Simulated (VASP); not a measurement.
# ZrCd (R-3m) in VASP: further runs

The runs below take ZrCd through relaxation of cell and atoms, single point, with PBE.

Program: VASP 6.6.1. These are calculated values, not measurements. Logs are shortened: lines on timing, memory, paths and dates and some standing lists are left out, and cuts for length are marked.

### 1 The cell of the first run

Symmetry: R-3m, No. 166, trigonal system. The conventional cell has a = 3.149 Å, b = 3.149 Å, c = 15.044 Å, α = 90.00°, β = 90.00°, γ = 120.00°. Zr (site symmetry -3m) has 6 Cd at 3.10 Å and 6 Zr at 3.15 Å within 4.1 Å. Within 4.1 Å of Cd (site symmetry -3m) lie 6 Zr at 3.10 Å and 6 Cd at 3.15 Å.

### 2 Relaxation of cell and atoms, PBE

INCAR

```
SYSTEM = ZrCd
ALGO = Normal
EDIFF = 1E-7
EDIFFG = -0.01
ENCUT = 600
GGA = PE
IBRION = 2
ISIF = 3
ISMEAR = 0
LASPH = .TRUE.
LCHARG = .FALSE.
LREAL = .FALSE.
LWAVE = .FALSE.
NELM = 100
NSW = 100
PREC = Accurate
SIGMA = 0.1
```

KPOINTS

```
k-points
0
G
  15 15 15
  0 0 0
```

POSCAR

```
ZrCd
1.0
    1.5743999653      0.9089802438      5.0147554450
   -1.5743999653      0.9089802438      5.0147554450
    0.0000000000     -1.8179604875      5.0147554450
Zr Cd
1 1
Direct
    0.0000000000      0.0000000000      0.0000000000
    0.5000000000      0.5000000000      0.5000000000
```

Potentials or basis: VASP PAW PBE potentials, release 64 (Zr_sv, Cd).

Launch:

```
$ cat potpaw_PBE.64/Zr_sv/POTCAR potpaw_PBE.64/Cd/POTCAR > POTCAR
$ mpirun -np 1 vasp_std > vasp.out
```

OUTCAR:

```text
SYSTEM = ZrCd
   EDIFF = 1E-7
   EDIFFG = -0.01
   ENCUT = 600
   GGA = PE
   IBRION = 2
   ISIF = 3
   ISMEAR = 0
   LASPH = .TRUE.
   LREAL = .FALSE.
   NELM = 100
   NSW = 100
   PREC = Accurate

 ion  position               nearest neighbor table
   1  0.000  0.000  0.000-   2 3.10   2 3.10   2 3.10   2 3.10   2 3.10   2 3.10
   2  0.500  0.500  0.500-   1 3.10   1 3.10   1 3.10   1 3.10   1 3.10   1 3.10

  LATTYP: Found a trigonal (rhomboedric) cell.
 ALAT       =     5.3341121574
 COS(alpha) =     0.8257648184

  Lattice vectors:

 A1 = (   1.5743999653,   0.9089802438,   5.0147554450)
 A2 = (  -1.5743999653,   0.9089802438,   5.0147554450)
 A3 = (   0.0000000000,  -1.8179604875,   5.0147554450)

Analysis of symmetry for initial positions (statically):
=====================================================================
 Subroutine PRICEL returns:
 Original cell was already a primitive cell.

 Routine SETGRP: Setting up the symmetry group for a
 trigonal (rhombohedral) supercell.

 Subroutine GETGRP returns: Found 12 space group operations
 (whereof 12 operations were pure point group operations)
 out of a pool of 12 trial point group operations.

The static configuration has the point symmetry D_3d.

Analysis of symmetry for dynamics (positions and initial velocities):
=====================================================================
 Subroutine PRICEL returns:
 Original cell was already a primitive cell.

 Routine SETGRP: Setting up the symmetry group for a
 trigonal (rhombohedral) supercell.

 Subroutine GETGRP returns: Found 12 space group operations
 (whereof 12 operations were pure point group operations)
 out of a pool of 12 trial point group operations.

The dynamic configuration has the point symmetry D_3d.

 Subroutine INISYM returns: Found 12 space group operations
 (whereof 12 operations are pure point group operations),
 and found     1 'primitive' translations

----------------------------------------------------------------------------------------

                                     Primitive cell

  volume of cell :      43.0597

  direct lattice vectors                    reciprocal lattice vectors
     1.574399965  0.908980244  5.014755445     0.317581308  0.183355654  0.066470506
    -1.574399965  0.908980244  5.014755445    -0.317581308  0.183355654  0.066470506
     0.000000000 -1.817960487  5.014755445     0.000000000 -0.366711307  0.066470506

  length of vectors
     5.334112157  5.334112157  5.334112157     0.372686881  0.372686881  0.372686881

  position of ions in fractional coordinates (direct lattice)
     0.000000000  0.000000000  0.000000000
     0.500000000  0.500000000  0.500000000

  ion indices of the primitive-cell ions
   primitive index   ion index
                 1           1
                 2           2

----------------------------------------------------------------------------------------

 KPOINTS: k-points

Automatic generation of k-mesh.
 Grid dimensions read from file:
 generate k-points for:   15   15   15

 Generating k-lattice:

  Cartesian coordinates                     Fractional coordinates (reciprocal lattice)
     0.021172087  0.012223710  0.004431367     0.066666667  0.000000000  0.000000000
    -0.021172087  0.012223710  0.004431367     0.000000000  0.066666667  0.000000000
     0.000000000 -0.024447420  0.004431367    -0.000000000 -0.000000000  0.066666667

  Length of vectors
     0.024845792  0.024845792  0.024845792

  Shift w.r.t. Gamma in fractional coordinates (k-lattice)
     0.000000000  0.000000000  0.000000000

 Subroutine IBZKPT returns following result:
 ===========================================

 Found    344 irreducible k-points:

 Following reciprocal coordinates:
            Coordinates               Weight
  0.000000  0.000000  0.000000      1.000000
  0.066667 -0.000000 -0.000000      6.000000
  0.133333  0.000000 -0.000000      6.000000
  0.200000 -0.000000 -0.000000      6.000000
  0.266667  0.000000 -0.000000      6.000000
  0.333333 -0.000000 -0.000000      6.000000
[... 16 lines left out ...]
  0.133333  0.133333 -0.000000      6.000000
  0.200000  0.133333 -0.000000     12.000000
 [... further k-points ...]
   k-points           NKPTS =    344   k-points in BZ     NKDIM =    344   number of bands    NBANDS=     16
   number of dos      NEDOS =    301   number of ions     NIONS =      2
   total plane-waves  NPLWV = 110592
   dimension x,y,z NGX =    48 NGY =   48 NGZ =   48
   dimension x,y,z NGXF=    96 NGYF=   96 NGZF=   96
   ions per type =               1   1
   NGX,Y,Z   is equivalent  to a cutoff of  14.96, 14.96, 14.96 a.u.
   NGXF,Y,Z  is equivalent  to a cutoff of  29.92, 29.92, 29.92 a.u.
 SYSTEM =  ZrCd
   PREC   = accura    normal or accurate (medium, high low for compatibility)
   ISTART =      0    job   : 0-new  1-cont  2-samecut
   ICHARG =      2    charge: 1-file 2-atom 10-const
   ISPIN  =      1    spin polarized calculation?
   LNONCOLLINEAR =      F non collinear calculations
   LSORBIT =      F    spin-orbit coupling
   LASPH  =      T    aspherical Exc in radial PAW
   ENCUT  =  600.0 eV  44.10 Ry    6.64 a.u.  10.65 10.65 10.65*2*pi/ulx,y,z
   NELM   =    100;   NELMIN=  2; NELMDL= -5     # of ELM steps
   EDIFF  = 0.1E-06   stopping-criterion for ELM
   LREAL  =      F    real-space projection
   EDIFFG = -.1E-01   stopping-criterion for IOM
   NSW    =    100    number of steps for IOM
   IBRION =      2    ionic relax: 0-MD 1-quasi-New 2-CG
   NFREE  =      1    steps in history (QN), initial steepest desc. (CG)
   ISIF   =      3    stress and relaxation
   ISYM   =      2    0-nonsym 1-usesym 2-fastsym
   POTIM  = 0.5000    time-step for ionic-motion
   TEBEG  =    0.0;   TEEND  =   0.0 temperature during run
   PSTRESS=    0.0 pullay stress
   NELECT =      24.0000    total number of electrons
   NUPDOWN=      -1.0000    fix difference up-down
   EMIN   =  10.00;   EMAX   =-10.00  energy-range for DOS
   EFERMI =   0.00;   METHOD = LEGACY
   ISMEAR =     0;   SIGMA  =   0.10  broadening in eV -4-tet -1-fermi 0-gaus
   EFERMI_NEDOS =   21; number of points for ismear=-14 and -15
   IALGO  =     38    algorithm
   IMIX   =      4    mixing-type and parameters
     AMIX     =   0.40;   BMIX     =  1.00
     AMIX_MAG =   1.60;   BMIX_MAG =  1.00
  volume/ion in A,a.u.               =      21.53       145.29
  Fermi-wavevector in a.u.,A,eV,Ry     =   1.347271  2.545974 24.696480  1.815140
  Thomas-Fermi vector in A             =   2.475035
   LORBIT       =      0    0 simple, 1 ext, 2 COOP (PROOUT), +10 PAW based schemes
   GGA     = PE    functional components
   LHFCALC =     F    Hartree Fock is set to
   AEXX    =    0.0000 exact exchange contribution
   IVDW    =     0    specifies the selected vdW correction
   LEPSILON=     F    determine dielectric tensor
   LRPA    =     F    only Hartree local field effects (RPA)
 conjugate gradient relaxation of ions
 non-spin polarized calculation
 Gauss-broadening in eV      SIGMA  =   0.10
  energy-cutoff  :      600.00
  volume of cell :       43.06
 maximum number of plane-waves:      1461
 NGX is ok and might be reduce to    48
   NGX = 21   NGY = 21   NGZ = 21

--------------------------------------- Ionic step        1  -------------------------------------------

 number of electron      24.0000001 magnetization

 Free energy of the ion-electron system (eV)
  ---------------------------------------------------
  ext. energy  EPLUGINS =         0.00000000
  ---------------------------------------------------
  free energy    TOTEN  =        -9.24401814 eV

  energy without entropy =       -9.23523566  energy(sigma->0) =       -9.23962690

------------------------ aborting loop because EDIFF is reached ----------------------------------------

  FORCE on cell =-STRESS in cart. coord.  units (eV):
  Direction    XX          YY          ZZ          XY          YZ          ZX
  --------------------------------------------------------------------------------------
  -------------------------------------------------------------------------------------
  Total        0.3064464      0.3064464      2.3157922     -0.0000000      0.0000000      0.0000000
  in kB       11.4023543     11.4023543     86.1667348     -0.0000000      0.0000000      0.0000000
  external PRESSURE =      36.3238145 kB  Pullay stress =       0.0000000 kB

 VOLUME and BASIS-vectors are now :
 -----------------------------------------------------------------------------
  energy-cutoff  :      600.00
  volume of cell :       43.06
      direct lattice vectors                 reciprocal lattice vectors
     1.574399965  0.908980244  5.014755445     0.317581308  0.183355654  0.066470506
    -1.574399965  0.908980244  5.014755445    -0.317581308  0.183355654  0.066470506
     0.000000000 -1.817960487  5.014755445     0.000000000 -0.366711307  0.066470506
[... 217 lines left out ...]
 POSITION                                       TOTAL-FORCE (eV/Angst)
 -----------------------------------------------------------------------------------
     -0.00000     -0.00000      0.00000        -0.000000     -0.000000      0.000000
      0.00000      0.00000      8.01769         0.000000      0.000000     -0.000000
 -----------------------------------------------------------------------------------
    total drift:                                0.000000      0.000000     -0.000000

  FREE ENERGIE OF THE ION-ELECTRON SYSTEM (eV)
  ---------------------------------------------------
  free  energy   TOTEN  =        -9.3189904302 eV

  energy  without entropy=       -9.3142777150  energy(sigma->0) =       -9.31663407

--------------------------------------- Ionic step        8  -------------------------------------------

 number of electron      24.0000002 magnetization

 Free energy of the ion-electron system (eV)
  ---------------------------------------------------
  ext. energy  EPLUGINS =         0.00000000
  ---------------------------------------------------
  free energy    TOTEN  =        -9.31904235 eV

  energy without entropy =       -9.31429695  energy(sigma->0) =       -9.31666965

 E-fermi :   5.9437     XC(G=0): -11.1311

 val. band max:        5.9361269082   @ k =  -0.4667  -0.4667   0.1333
 cond. band min:       5.9442547829   @ k =  -0.0667   0.4667   0.0667
 fundamental gap:      0.0081278747
 Fermi energy:         5.9437092988

 k-point     1 :       0.0000    0.0000    0.0000
  band No.  band energies     occupation
      1     -42.7979      2.00000
      2     -20.9506      2.00000
      3     -20.2498      2.00000
      4     -20.2498      2.00000
      5      -3.1050      2.00000
      6      -2.7540      2.00000
[... 8 lines left out ...]
     15       9.8842      0.00000
     16       9.8842      0.00000
[... 419 lines left out ...]
 k-point    24 :       0.2000    0.1333   -0.0000
  band No.  band energies     occupation
      1     -42.7592      2.00000
      2     -20.9070      2.00000
      3     -20.5348      2.00000
      4     -20.3210      2.00000
      5      -2.9444      2.00000
      6      -2.8087      2.00000
[... 8 lines left out ...]
     15       9.3980      0.00000
     16       9.5545      0.00000

 [... further k-points ...]
[... 5 lines left out ...]
  --------------------------------------------------------------------------------------
  -------------------------------------------------------------------------------------
  Total       -0.0017618     -0.0017618      0.0024326      0.0000000      0.0000000     -0.0000000
  in kB       -0.0637633     -0.0637633      0.0880409      0.0000000      0.0000000     -0.0000000
  external PRESSURE =      -0.0131619 kB  Pullay stress =       0.0000000 kB

 VOLUME and BASIS-vectors are now :
 -----------------------------------------------------------------------------
  energy-cutoff  :      600.00
  volume of cell :       44.27
      direct lattice vectors                 reciprocal lattice vectors
     1.545244313  0.892147220  5.352032714     0.323573428  0.186815206  0.062281632
    -1.545244313  0.892147220  5.352032714    -0.323573428  0.186815206  0.062281632
     0.000000000 -1.784294440  5.352032714     0.000000000 -0.373630412  0.062281632

 POSITION                                       TOTAL-FORCE (eV/Angst)
 -----------------------------------------------------------------------------------
     -0.00000     -0.00000      0.00000         0.000000      0.000000      0.000000
      0.00000      0.00000      8.02805        -0.000000     -0.000000     -0.000000
 -----------------------------------------------------------------------------------
    total drift:                                0.000000      0.000000     -0.000000

  FREE ENERGIE OF THE ION-ELECTRON SYSTEM (eV)
  ---------------------------------------------------
  free  energy   TOTEN  =        -9.3190423528 eV

  energy  without entropy=       -9.3142969462  energy(sigma->0) =       -9.31666965

 reached required accuracy - stopping structural energy minimisation
```

It took 46 min on 1 thread of Intel Xeon 6975P-C (Granite Rapids), shared host; peak memory 0.58 GiB.

What came out:

```
Free energy                           : -9.3190 eV
Relaxed volume                        : 22.13 Å³/atom
Relaxed cell                          : a = 5.642 Å, b = 5.642 Å, c = 5.642 Å, α = 31.79°, β = 31.79°, γ = 31.79°
Space group after relaxing (to 0.1 Å) : R-3m (No. 166)
Energy gained by relaxing             : 37.5 meV/atom
Ionic steps                           : 8
Pressure after relaxing               : 0.0 GPa
Band gap on the k mesh                : zero (bands 12 and 13 overlap by 0.77 eV)
```

The path:
```tsv
step	energy change (eV)	largest force (eV/Å)	pressure (GPa)	volume (Å³)
1	0.0000	0.0000	3.63	43.06
2	-0.0480	0.0000	-2.63	46.14
3	-0.0508	0.0000	-1.57	45.51
4	-0.0723	0.0000	-0.77	44.77
5	-0.0748	0.0000	-0.35	44.47
6	-0.0748	0.0000	-0.31	44.44
7	-0.0750	0.0000	0.15	44.18
8	-0.0750	0.0000	0.00	44.27
```

Final structure:
```
Zr Cd
1.0
     1.54524    0.89215    5.35203
    -1.54524    0.89215    5.35203
     0.00000   -1.78429    5.35203
Zr Cd
1 1
Direct
  0.00000 0.00000 0.00000
  0.50000 0.50000 0.50000
```

### 3 Single point, PBE

INCAR

```
SYSTEM = ZrCd
ALGO = Normal
EDIFF = 1E-7
ENCUT = 520
GGA = PE
ISIF = 2
ISMEAR = 0
LASPH = .TRUE.
LCHARG = .FALSE.
LREAL = .FALSE.
LWAVE = .FALSE.
NBANDS = 19
NELM = 100
PREC = Accurate
SIGMA = 0.1
```

KPOINTS

```
k-points
0
G
  6 6 6
  0 0 0
```

POSCAR is that of step 2.

Potentials or basis: VASP PAW PBE potentials, release 64 (Zr_sv, Cd).

Launch:

```
$ cat potpaw_PBE.64/Zr_sv/POTCAR potpaw_PBE.64/Cd/POTCAR > POTCAR
$ mpirun -np 1 vasp_std > vasp.out
```

OUTCAR:

```text
SYSTEM = ZrCd
   EDIFF = 1E-7
   ENCUT = 520
   GGA = PE
   ISIF = 2
   ISMEAR = 0
   LASPH = .TRUE.
   LREAL = .FALSE.
   NELM = 100
   PREC = Accurate

 ion  position               nearest neighbor table
   1  0.000  0.000  0.000-   2 3.10   2 3.10   2 3.10   2 3.10   2 3.10   2 3.10
   2  0.500  0.500  0.500-   1 3.10   1 3.10   1 3.10   1 3.10   1 3.10   1 3.10

  LATTYP: Found a trigonal (rhomboedric) cell.
 ALAT       =     5.3341121574
 COS(alpha) =     0.8257648184

  Lattice vectors:

 A1 = (   1.5743999653,   0.9089802438,   5.0147554450)
[... 189 lines left out ...]
      4     -19.9959      2.00000
      5      -2.8633      2.00000
      6      -2.5492      2.00000
[... 505 lines left out ...]
      6      -2.6964      2.00000
[... 11 lines left out ...]
     18      13.0836      0.00000
     19      15.8899      0.00000

 [... further k-points ...]
[... 5 lines left out ...]
  --------------------------------------------------------------------------------------
  -------------------------------------------------------------------------------------
  Total        0.3103455      0.3103455      2.4847654      0.0000000      0.0000000      0.0000000
  in kB       11.5474330     11.5474330     92.4539447      0.0000000      0.0000000      0.0000000
  external PRESSURE =      38.5162702 kB  Pullay stress =       0.0000000 kB

 VOLUME and BASIS-vectors are now :
 -----------------------------------------------------------------------------
  energy-cutoff  :      520.00
  volume of cell :       43.06
      direct lattice vectors                 reciprocal lattice vectors
     1.574399965  0.908980244  5.014755445     0.317581308  0.183355654  0.066470506
    -1.574399965  0.908980244  5.014755445    -0.317581308  0.183355654  0.066470506
     0.000000000 -1.817960487  5.014755445     0.000000000 -0.366711307  0.066470506

 POSITION                                       TOTAL-FORCE (eV/Angst)
 -----------------------------------------------------------------------------------
      0.00000      0.00000      0.00000        -0.000000      0.000000     -0.000000
      0.00000      0.00000      7.52213         0.000000     -0.000000      0.000000
 -----------------------------------------------------------------------------------
    total drift:                               -0.000000      0.000000     -0.000000

  FREE ENERGIE OF THE ION-ELECTRON SYSTEM (eV)
  ---------------------------------------------------
  free  energy   TOTEN  =        -9.2182295029 eV

  energy  without entropy=       -9.2026523181  energy(sigma->0) =       -9.21044091
```

OSZICAR:

```text
N       E                     dE             d eps       ncg     rms          rms(c)
DAV:   1     0.196621099948E+03    0.19662E+03   -0.13270E+04  1216   0.127E+03
DAV:   2    -0.233496191257E+01   -0.19896E+03   -0.19380E+03  1317   0.353E+02
DAV:   3    -0.963089108139E+01   -0.72959E+01   -0.72201E+01  1832   0.658E+01
DAV:   4    -0.981127465142E+01   -0.18038E+00   -0.17974E+00  1491   0.723E+00
DAV:   5    -0.981547521713E+01   -0.42006E-02   -0.42003E-02  1599   0.863E-01    0.102E+01
DAV:   6    -0.930281444865E+01    0.51266E+00   -0.11169E+00  1347   0.932E+00    0.527E+00
DAV:   7    -0.921849074027E+01    0.84324E-01   -0.25918E-01  1389   0.344E+00    0.136E+00
DAV:   8    -0.921797881289E+01    0.51193E-03   -0.14520E-02  1560   0.760E-01    0.640E-01
DAV:   9    -0.921818769466E+01   -0.20888E-03   -0.20900E-03  1392   0.479E-01    0.694E-02
DAV:  10    -0.921822085827E+01   -0.33164E-04   -0.10274E-04  1585   0.928E-02    0.310E-02
DAV:  11    -0.921822948924E+01   -0.86310E-05   -0.11918E-05  1375   0.288E-02    0.635E-03
DAV:  12    -0.921822972854E+01   -0.23930E-06   -0.12428E-06  1372   0.690E-03    0.228E-03
DAV:  13    -0.921822951108E+01    0.21746E-06   -0.14161E-07   864   0.308E-03    0.636E-04
DAV:  14    -0.921822950285E+01    0.82318E-08   -0.28371E-08   785   0.114E-03
   1 F= -.92182295E+01 E0= -.92104409E+01  d E =-.155772E-01
```

stdout:

```text
POSCAR found type information on POSCAR ZrCd
 POSCAR found :  2 types and       2 ions
 scaLAPACK will be used
 LDA part: xc-table for (Slater+PW92), standard interpolation
 POSCAR, INCAR and KPOINTS ok, starting setup
 FFT: planning ... GRIDC
 FFT: planning ... GRID_SOFT
 FFT: planning ... GRID
 WAVECAR not read
 entering main loop
```

Run time: 34 s. Hardware: 1 thread of Intel Xeon 6975P-C (Granite Rapids), shared host; peak memory 0.23 GiB.

What came out:

* Free energy: -9.2182 eV
* Pressure: 3.9 GPa
* Band gap on the k mesh: zero (bands 12 and 13 overlap by 0.54 eV)

Levels at points of the mesh, in eV from the Fermi level:
```
           k point  band 9  band 10  band 11  band 12  band 13  band 14  band 15  band 16
(0.00, 0.00, 0.00)   -8.36    -7.54    -2.07    -0.44     1.49     1.49     3.72     3.72
(0.50, 0.00, 0.00)   -8.01    -2.93    -2.08    -1.09    -0.50     2.23     4.71     5.38
(0.50, 0.50, 0.00)   -8.01    -2.83    -1.56    -1.17     1.64     1.66     2.93     5.31
(0.50, 0.50, 0.50)   -8.33    -6.23    -4.52    -0.51     1.36     1.36     3.54     3.54
```

Caveat: the k points lie up to 0.39 Å⁻¹ apart, too coarse for converged energies and pressures of a metal.

The gap in the log of VASP goes by the Fermi energy; the results here count the filled bands.